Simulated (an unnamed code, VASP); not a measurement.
# K5H118Cl5O59 in two plane-wave programs

Aim: how closely do two programs agree when they are given the same cell, functional and k mesh? The cell is taken from a series of runs on this material, whose earlier steps may have relaxed, scaled, displaced or heated it; both programs get it as it stands.

Calculated with the unnamed code; plane waves, with VASP 6.6.1 beside it; PBE.

### Step 1. Set-up

The cell holds 187 atoms: 59 O, 118 H, 5 K and 5 Cl. Cell: a = 12.675 Å, b = 12.675 Å, c = 12.675 Å, α = 90.0°, β = 90.0°, γ = 90.0°.

### Step 2. VASP: single point, PBE

A single point takes one fixed geometry, so differences don't come from the geometry; what else differs is listed under the comparison.

Lines of VASP's logs that name or quote its potential files are left out.

Contents of INCAR:

```
SYSTEM = K5H118Cl5O59
PREC = Accurate
ENCUT = 520
EDIFF = 1E-06
NELM = 120
ISMEAR = 0
SIGMA = 0.05
LREAL = Auto
ALGO = Normal
GGA = PE
NBANDS = 406
LORBIT = 11
LWAVE = .FALSE.
LCHARG = .FALSE.
ISIF = 2
LASPH = .TRUE.
GGA_COMPAT = .FALSE.
EFERMI = MIDGAP
```

Contents of POSCAR:

```
K5H118Cl5O59
1.0
   12.6750100000      0.0000000000      0.0000000000
    0.0000000000     12.6750100000      0.0000000000
    0.0000000000      0.0000000000     12.6750100000
O H K Cl
59 118 5 5
Direct
    0.5364000000      0.9651400000      0.8076200000
    0.4108200000      0.7564400000      0.8441600000
    0.6320800000      0.7727300000      0.2555600000
    0.2695300000      0.4161900000      0.7839300000
    0.0819300000      0.5536900000      0.6732000000
    0.9003100000      0.8454100000      0.4083300000
    0.1016700000      0.1693000000      0.7341000000
    0.7520000000      0.9326900000      0.8359400000
    0.1603200000      0.7744400000      0.4181400000
    0.7582000000      0.3283900000      0.7581500000
    0.7117200000      0.9833800000      0.4319800000
    0.8350200000      0.1619700000      0.4034900000
    0.4755400000      0.3651200000      0.8050000000
    0.2230100000      0.5757300000      0.1217800000
    0.6503000000      0.2500500000      0.4271400000
    0.2324600000      0.3133000000      0.2542100000
    0.3152100000      0.5663800000      0.9378900000
    0.7359800000      0.7736300000      0.9985300000
    0.4062700000      0.4722700000      0.1837600000
    0.6486700000      0.4983800000      0.8549500000
    0.0257800000      0.5721700000      0.1903400000
    0.1671500000      0.0285700000      0.8918100000
    0.6275500000      0.9785200000      0.2024000000
    0.4245700000      0.6346400000      0.3527600000
    0.6186700000      0.6554500000      0.4369000000
    0.0567500000      0.2213000000      0.0022400000
    0.9057700000      0.8598000000      0.1339700000
    0.4239100000      0.0226900000      0.6170600000
    0.4726400000      0.2006800000      0.3036000000
    0.3451400000      0.1802400000      0.7367800000
[... 151 atom lines left out ...]
    0.2992100000      0.7859600000      0.0931300000
    0.5118900000      0.6669800000      0.0391100000
    0.4407500000      0.1533800000      0.9532000000
    0.1112900000      0.1730800000      0.4939800000
    0.9025600000      0.8671300000      0.6471300000
    0.9132800000      0.4283600000      0.0409100000
```

Contents of KPOINTS:

```
Automatic mesh
0
Gamma
1 1 1
0 0 0
```

PAW data sets: O, H, K_sv and Cl (PBE family, release 64).

On the command line:

```bash
$ export OMP_NUM_THREADS=4
$ mpirun -np 1 vasp_gam
```

Numbers of over 12 decimals in the logs are rounded to 6 here.

Output:

```text
[banner, memory and clock lines left out]
running    1 mpi-ranks, on    1 nodes
[...]
Offloading initialized ...    1 GPUs detected
[...]
LDA part: xc-table for (Slater+PW92), standard interpolation
 POSCAR, INCAR and KPOINTS ok, starting setup
[...]
entering main loop
       N       E                     dE             d eps       ncg     rms          rms(c)
DAV:   1     0.478333667516E+04    0.47833E+04   -0.29992E+05   844   0.128E+03
DAV:   2    -0.447495450631E+03   -0.52308E+04   -0.50054E+04  1002   0.327E+02
DAV:   3    -0.971202647697E+03   -0.52371E+03   -0.51960E+03  1024   0.108E+02
DAV:   4    -0.982652308583E+03   -0.11450E+02   -0.11403E+02  1000   0.175E+01
[...]
DAV:  18    -0.894890163097E+03    0.71245E-05   -0.14966E-05   968   0.972E-03    0.568E-03
DAV:  19    -0.894890160785E+03    0.23125E-05   -0.42652E-06   928   0.675E-03    0.264E-03
DAV:  20    -0.894890160222E+03    0.56226E-06   -0.26464E-06   880   0.570E-03
   1 F= -.89489016E+03 E0= -.89489016E+03  d E =0.000000E+00
```

From OUTCAR (step 2):

```text
  FREE ENERGIE OF THE ION-ELECTRON SYSTEM (eV)
  ---------------------------------------------------
  free  energy   TOTEN  =      -894.8901602223 eV

  energy  without entropy=     -894.8901602223  energy(sigma->0) =     -894.89016022
```

The run ends at a pressure of -1.37 GPa, with forces up to 1.6 eV/Å.

### Step 3. The unnamed code: single point, PBE

The unnamed code runs on its default PAW (the set named soft_2) files.

The same cell, functional, mesh and smearing now go to the unnamed code, which takes its cutoff from its data sets.

Contents of input.yaml:

```yaml
crystal:
  lattice:
    - [12.67501, 0.0, 0.0]
    - [0.0, 12.67501, 0.0]
    - [0.0, 0.0, 12.67501]
  atoms:
    - { symbol: O, position: [0.5364, 0.96514, 0.80762] }
    - { symbol: H, position: [0.51093, 0.01962, 0.85869] }
    - { symbol: H, position: [0.61474, 0.95801, 0.81367] }
    - { symbol: O, position: [0.41082, 0.75644, 0.84416] }
    - { symbol: H, position: [0.44803, 0.82334, 0.8251] }
    - { symbol: H, position: [0.45355, 0.71682, 0.89735] }
    - { symbol: O, position: [0.63208, 0.77273, 0.25556] }
    - { symbol: H, position: [0.62448, 0.84641, 0.2284] }
    - { symbol: H, position: [0.59831, 0.72245, 0.205] }
    - { symbol: O, position: [0.26953, 0.41619, 0.78393] }
    - { symbol: H, position: [0.20094, 0.37809, 0.79212] }
    - { symbol: H, position: [0.26013, 0.47695, 0.7345] }
    - { symbol: O, position: [0.08193, 0.55369, 0.6732] }
    - { symbol: H, position: [0.13861, 0.59873, 0.70456] }
    - { symbol: H, position: [0.08182, 0.56236, 0.59478] }
    - { symbol: O, position: [0.90031, 0.84541, 0.40833] }
    - { symbol: H, position: [0.90842, 0.8301, 0.4853] }
    - { symbol: H, position: [0.94387, 0.90838, 0.38932] }
    - { symbol: O, position: [0.10167, 0.1693, 0.7341] }
    - { symbol: H, position: [0.10313, 0.18457, 0.65671] }
    - { symbol: H, position: [0.06974, 0.23045, 0.77238] }
    - { symbol: O, position: [0.752, 0.93269, 0.83594] }
    - { symbol: H, position: [0.76029, 0.87368, 0.88765] }
    - { symbol: H, position: [0.79622, 0.91823, 0.77222] }
    - { symbol: O, position: [0.16032, 0.77444, 0.41814] }
    - { symbol: H, position: [0.22362, 0.79206, 0.37445] }
    - { symbol: H, position: [0.10468, 0.82928, 0.40714] }
    - { symbol: O, position: [0.7582, 0.32839, 0.75815] }
    - { symbol: H, position: [0.73692, 0.3785, 0.81525] }
    - { symbol: H, position: [0.82832, 0.29678, 0.77569] }
[... 151 atom lines left out ...]
    - { symbol: K, position: [0.29921, 0.78596, 0.09313] }
    - { symbol: Cl, position: [0.51189, 0.66698, 0.03911] }
    - { symbol: Cl, position: [0.44075, 0.15338, 0.9532] }
    - { symbol: Cl, position: [0.11129, 0.17308, 0.49398] }
    - { symbol: Cl, position: [0.90256, 0.86713, 0.64713] }
    - { symbol: Cl, position: [0.91328, 0.42836, 0.04091] }
kpoints:
  mp_grid: { grid: [1, 1, 1] }
hamiltonian:
  xc: pbe
scf:
  occupations: { method: gaussian, width: 0.05 }
output:
  forces: true
```

On the command line:

```bash
$ dft run input.yaml --threads 10 --pin off --max-ram 102400MiB --backend cuda --events-out ev --progress --plain --runs-dir out
```

Output:

```text
Engine: dft, x86_64-unknown-linux-gnu
Pseudopotentials: kind: paw
Pseudopotential: O, paw, valence charge 6, recommended cutoff 420 eV (normal), O.paw
Pseudopotential: H, paw, valence charge 1, recommended cutoff 420 eV (normal), H.paw
Pseudopotential: K, paw, valence charge 9, recommended cutoff 420 eV (normal), K.paw
Pseudopotential: Cl, paw, valence charge 7, recommended cutoff 420 eV (normal), Cl.paw
Functional definition: PBE
  parameter kappa = 0.804
  parameter beta = 0.066725
  exchange = pbe_x(kappa = kappa, mu = beta*pi^2/3)
  correlation = pbe_c(beta = beta)
device memory: the entry about to start is reckoned to put 4.8 GiB on a device that reports 78.6 GiB free
GPU FFT provider: cuFFT
GPU libraries: cuBLAS 13.8.2, cuFFT 12.4.0, cuSOLVER 12.3.4
Crystal: 187 atoms, lattice volume = 2036.315 Å³
Basis set: ecut = 420 eV, 39607 PW (Γ), exchange–correlation on 180×180×180 points (8 copies of the dense FFT grid, shifted against one another)
Bands: 463, of which v1, the nominal top of the filled ones, is band 276 counted from 1 (275 counted from 0)
Symmetry: 1 space group operations
Space group: P1 (ITA 1), of the structure as read, at distance tolerance 1.3e-4 Å
k-points: 1
Non-local potential: O, projectors of the file, l = 0: 2, l = 1: 2, l = 2: 1
Non-local potential: H, projectors of the file, l = 0: 2, l = 1: 1
Non-local potential: K, projectors of the file, l = 0: 3, l = 1: 2, l = 2: 2
Non-local potential: Cl, projectors of the file, l = 0: 2, l = 1: 2, l = 2: 2
PAW form: soft (Blöchl's): semilocal exchange-correlation on the pseudo side does not see the compensation charge
PAW one-centre angular grid: O, 110 points (default); XC on 64 Gauss nodes
PAW one-centre angular grid: H, 110 points (default); XC on 64 Gauss nodes
PAW one-centre angular grid: K, 110 points (default); XC on 64 Gauss nodes
PAW one-centre angular grid: Cl, 110 points (default); XC on 64 Gauss nodes
Initial density: superposition of atomic densities (neutral atoms: chi_scale 0, normalization atom), corrected by the library's trained network
Initial wavefunctions: pseudopotential atomic-orbital guess
GPU buffer pool allocated for 729000 grid points (all kernels)
GPU transforms: local potential and band sums: pruned to the plane-wave sphere, on 90×90×90
Functional: x = pbe(κ = 0.804, μ = 0.219515), c = pbe(β = 0.066725)
SCF iter   1: F=—  HF=-48480.249940 eV  |F-HF|=—  |Δ(HF+E_count)|=         —  Δρ=2.77e-3  dr2=2.43e-1  ethr=1.77e-3  ⟨swp⟩=6.0  Hψ=2164  notcnv=0  defer=106
preconditioner: auto → Resta (q_TF=auto, 2.195 Å⁻¹)  ε∞=2.2  [insulator: Δε(μ)=4.114 eV  Ē_g=17.141 eV  σ=0.050 eV  W_gap=1.00  n_scr=364 (ndim 8)  ℏωp=19.2 eV  f_vac=0.246  D(μ)=0.00/eV (n_scr^D=0)  ε∞_Penn≈2.2]
SCF iter   2: F=—  HF=-48480.131217 eV  |F-HF|=—  |Δ(HF+E_count)|=   1.19e-1  Δρ=1.40e-3  dr2=5.61e-2  ethr=4.40e-5  ⟨swp⟩=2.0  Hψ=673  notcnv=0  defer=180
SCF iter   3: F=—  HF=-48480.093607 eV  |F-HF|=—  |Δ(HF+E_count)|=   3.76e-2  Δρ=6.79e-4  dr2=1.41e-2  ethr=1.02e-5  ⟨swp⟩=2.0  Hψ=529  notcnv=0  defer=37
automatic band count: iteration 3 solves 320 bands in place of 463: the levels show a gap, and the empty bands left out lie too high to hold charge; the band table lists the bands solved (type scf.n_extra_bands for more)
SCF iter   4: F=—  HF=-48480.089485 eV  |F-HF|=—  |Δ(HF+E_count)|=   4.12e-3  Δρ=2.11e-4  dr2=1.04e-3  ethr=2.56e-6  ⟨swp⟩=2.0  Hψ=514  notcnv=0  defer=37
SCF iter   5: F=—  HF=-48480.089078 eV  |F-HF|=—  |Δ(HF+E_count)|=   4.07e-4  Δρ=8.12e-5  dr2=1.16e-4  ethr=1.89e-7  ⟨swp⟩=2.0  Hψ=627  notcnv=0  defer=37
SCF iter   6: F=—  HF=-48480.089071 eV  |F-HF|=—  |Δ(HF+E_count)|=   7.03e-6  Δρ=3.83e-5  dr2=2.15e-5  ethr=2.11e-8  ⟨swp⟩=2.0  Hψ=552  notcnv=0  defer=37
SCF iter   7: F=—  HF=-48480.090410 eV  |F-HF|=—  |Δ(HF+E_count)|=   1.34e-3  Δρ=8.11e-6  dr2=1.22e-6  ethr=3.89e-9  ⟨swp⟩=2.0  Hψ=557  notcnv=0  defer=37
SCF iter   8: F=—  HF=-48480.090411 eV  |F-HF|=—  |Δ(HF+E_count)|=   8.86e-7  Δρ=3.49e-6  dr2=2.15e-7  ethr=2.22e-10  ⟨swp⟩=2.0  Hψ=534  notcnv=0  defer=37
SCF iter   9: F=-48480.090411 eV  HF=-48480.090411 eV  |F-HF|=1.11e-8  |Δ(HF+E_count)|=   3.57e-8  Δρ=1.41e-6  dr2=3.32e-8  ethr=1.81e-11  ⟨swp⟩=4.0  Hψ=1061  notcnv=0
SCF 1 converged in 9 iterations: F = -48480.090411 eV  dr2 = 3.32e-8
  greatest PAW one-centre occupation: 0.988 electrons in one spin orbital (limit 2), on the K atom at site 178 (counted from 0), in its partial waves of l = 0
SCF converged after 9 iterations
Free energy (F): -48480.090411 eV
Harris-Foulkes:  -48480.090411 eV  (|F-HF|=1.11e-8)
Internal energy: -48480.090411 eV  (E = F + TS)
E sigma→0 (E₀):  -48480.090411 eV
Fermi energy:    0.513940 eV
--- Per-component energies (eV) ---
  E_band       = -5123.026153
  E_kinetic    = 13996.950995
  E_local      = -41409.664626  (includes V_loc(G=0)·N_el)
  E_nonlocal   = 3240.383964
[...]
atom  23  H     -0.24808733     0.28371066    -0.35460043
  atom  24  H     -0.22706150    -0.12618586     0.78804407
  atom  25  O     -0.55362427     0.58534701     0.31490276
  atom  26  H     -0.32737619     0.18023361    -0.21977748
  atom  27  H      0.93792835    -0.56533595    -0.06614894
  atom  28  O      1.30084859    -0.35878793     0.61541727
  atom  29  H      0.03081634    -0.27589324    -0.59687932
  atom  30  H     -1.01042920     0.90905391     0.15081616
  atom  31  O      0.03775277     0.11369756    -0.09751029
  atom  32  H     -0.38553042     0.44061418     0.00386399
  atom  33  H      0.34792826    -1.23549856    -0.23422701
  atom  34  O      1.00081955    -0.47453265     0.39869972
  atom  35  H     -0.62776440     0.68396518    -0.94923011
  atom  36  H     -0.08648312     0.10736917     0.49434824
  atom  37  O      0.14077411    -0.28709646     0.58595752
  atom  38  H     -0.63027152     1.05409558    -0.31439987
  atom  39  H      0.57297384    -0.77608269    -0.07570384
  atom  40  O      0.17770443     0.49112935    -0.00229315
  atom  41  H      0.47197089    -0.66061278     0.80747980
  atom  42  H     -0.55910590     0.19865014    -0.78709934
  atom  43  O     -0.68344562     0.63685587     0.12093229
  atom  44  H      0.56922704    -0.72615835    -0.50045242
  atom  45  H     -0.36104712     0.54885113     0.28982114
  atom  46  O      0.74282483     0.13479887     0.12650677
[...]
atom 180  K     -0.05463116     0.47432370     0.04077699
  atom 181  K      0.22006476    -0.11573069     0.09024533
  atom 182  K     -0.33766034     0.11498141    -0.16945981
  atom 183  Cl     0.27423641    -0.28045202     0.40545771
  atom 184  Cl     0.43922435    -0.40026314    -0.19092233
  atom 185  Cl    -0.12037357     0.10849864     0.07736588
  atom 186  Cl     0.15294966     0.16602186     0.37041529
  atom 187  Cl    -0.12294599    -0.39865956    -0.37259369
  max |Σ_I F_I| component: 6.20e-5 eV/Å
```

Wall time 2.9 s (1 × NVIDIA H100 80GB HBM3 with 10 threads of AMD EPYC 7R13 (Zen 3), shared host); peak memory 1.3 GiB.

In the SCF lines HF is the Harris–Foulkes energy and dr2 the Hartree energy of the density residual, in eV; the loop may stop once dr2 is under the threshold and the program's other checks hold. Hψ counts applications of the Hamiltonian.

### Step 4. Comparison

Known differences besides the potentials themselves: the cutoff is 420 eV in the unnamed code and 520 eV in VASP (PREC = Accurate, projectors in real space). Total energies have different zeros and are not compared.

Both answers:

| quantity | unnamed code | VASP | difference |
| --- | --- | --- | --- |
| gap on the k mesh (eV) | 3.940 | 3.908 | +0.033 |

Forces on 10 of the 187 atoms, those with the largest forces and the largest differences (eV/Å; atoms numbered as in POSCAR):

| atom | unnamed code x, y, z | VASP x, y, z |
| --- | --- | --- |
| O10 | 1.301, -0.359, 0.615 | 1.285, -0.365, 0.582 |
| H71 | 0.322, -0.274, 0.278 | 0.379, -0.202, 0.224 |
| H79 | -1.010, 0.909, 0.151 | -0.937, 0.862, 0.146 |
| H103 | -1.090, 0.360, -0.707 | -1.025, 0.339, -0.665 |
| H104 | 1.176, -0.500, 0.602 | 1.111, -0.456, 0.586 |
| H134 | -0.074, -0.828, 0.156 | -0.032, -0.732, 0.150 |
| H139 | -0.585, 1.203, 0.461 | -0.569, 1.124, 0.430 |
| H154 | -0.009, -0.038, -0.046 | 0.092, 0.010, -0.053 |
| H156 | -0.775, 0.730, -0.981 | -0.750, 0.698, -0.909 |
| H174 | 0.851, -0.037, -1.438 | 0.811, -0.033, -1.370 |

The forces differ by 42 meV/Å r.m.s., which is 8.7 % of the r.m.s. force of 0.489 eV/Å (both taken over all components). A gap on the mesh is an upper bound, since the band edges may lie between its points.

### Step 5. Outcome

- r.m.s. force difference (single point, PBE): 8.7 % of the r.m.s. force

**Reading.** The r.m.s. force difference is 8.7 % of the r.m.s. force (single point, PBE), beyond the 3 % picked in this series as the mark of a large difference. What causes the difference of the single point, PBE pair stays open here. How closely two codes agree says nothing of how well the functional describes the real material.

[Lines on the potential files, build, host, timing and source positions are cut from VASP's logs without a mark.]

[Logs are printed without paths, hosts, clocks, repeated set-up lines and the standing remarks that a program may print on its own settings, such as how far it seeks lower states.]

[Hosts, paths, dates, database ids (printed as entryN), source tags and the programs' standing remarks are cut or masked in the printed files.]

[VASP runs that did not converge can be left out without a line of their own.]
